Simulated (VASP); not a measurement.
**LiBeZnBTeO3 (an interface model): single point with PBE**

LiBeZnBTeO3 (an interface model):

```xyz
16
Lattice="7.6818 0.1465 0.0484 0.0030 4.3993 -0.0217 0.0488 -0.0340 7.3460" Properties=species:S:1:pos:R:3 pbc="T T T"
Li    7.2127    0.5317    3.1016
Li    3.9903    3.0263    3.3468
Be    1.1520    0.7322    1.5281
Be    4.3754    4.8563    1.3759
B     1.3048    2.8075    1.4784
B     5.4567    2.4181    0.4624
O     0.4541    4.0270    1.4036
O     5.7541    1.3690    1.3043
O     2.1333    2.1584    0.7713
O     4.6696    3.3364    0.6122
O     3.3317    0.4330    2.3906
O     0.9871    1.7164    2.7547
Zn    2.4238    0.7769    3.9494
Zn    6.7211    0.8045    6.4527
Te    5.2967    0.9096    4.4482
Te    1.7204    0.5471    6.1123
```

The cell was built by a generator and needn't be a form met in nature.

```yaml
Program: VASP 6.6.1
Task: single point
Functional: PBE
Potentials_or_basis: VASP PAW PBE potentials, release 64 (Li_sv, Be, B, O, Zn, Te)
Cutoff: 520 eV
k_mesh: 2 × 3 × 2
Occupations: fermi-dirac, width 0.05 eV
Spin: no spin polarisation
Dipole_correction: no
Further_INCAR_settings: LREAL = Auto; ALGO = Fast; EDIFF = 1e-06; NBANDS = 58
```

```json
{
 "Largest force": "8.630 eV/Å",
 "Band gap on the k mesh": "none (metal or under the smearing width)"
}
```

Forces on the atoms (eV/Å):
```
Li   0.950  0.116 -0.761
Li   0.082  0.302 -0.321
Be   5.112  6.828  0.982
Be   1.154 -1.220 -0.803
B   -3.027  0.710  3.059
B    1.854 -3.689  1.265
O   -1.479 -8.502  0.043
O   -0.348 -0.389 -1.277
O    0.487 -0.218 -1.322
O   -2.019  4.982 -0.093
O   -0.186 -1.196 -0.319
O   -1.049  1.882 -1.360
Zn  -0.204  0.772 -1.361
Zn   1.074  0.324 -0.020
Te  -1.242  0.286  1.203
Te  -1.157 -0.988  1.086
```

Levels at points of the mesh, in eV from the Fermi level:
| k point | band 40 | band 41 | band 42 | band 43 | band 44 | band 45 | band 46 | band 47 | band 48 | band 49 |
| --- | --- | --- | --- | --- | --- | --- | --- | --- | --- | --- |
| (0.00, 0.00, 0.00) | -2.15 | -1.31 | -1.12 | -0.60 | -0.13 | 0.11 | 2.15 | 3.07 | 3.56 | 3.95 |
| (0.50, 0.00, 0.00) | -1.91 | -1.41 | -1.03 | -0.86 | -0.06 | 0.15 | 2.21 | 2.67 | 3.32 | 3.55 |
| (0.00, 0.00, 0.50) | -2.07 | -1.69 | -1.11 | -0.60 | 0.05 | 0.75 | 2.39 | 3.30 | 3.43 | 3.93 |
| (0.50, 0.00, 0.50) | -2.11 | -1.66 | -1.00 | -0.68 | -0.06 | 0.68 | 2.59 | 2.82 | 3.51 | 3.74 |

Wall time 3.2 min on 1 thread of Intel(R) Xeon(R) 6975P-C (Granite Rapids) (shared host), peak memory 0.41 GiB.

Caveat: the k mesh is coarse (spacing up to 0.48 Å⁻¹), so the values aren't converged. The run has no spin-orbit coupling, so splittings on Te are missing.
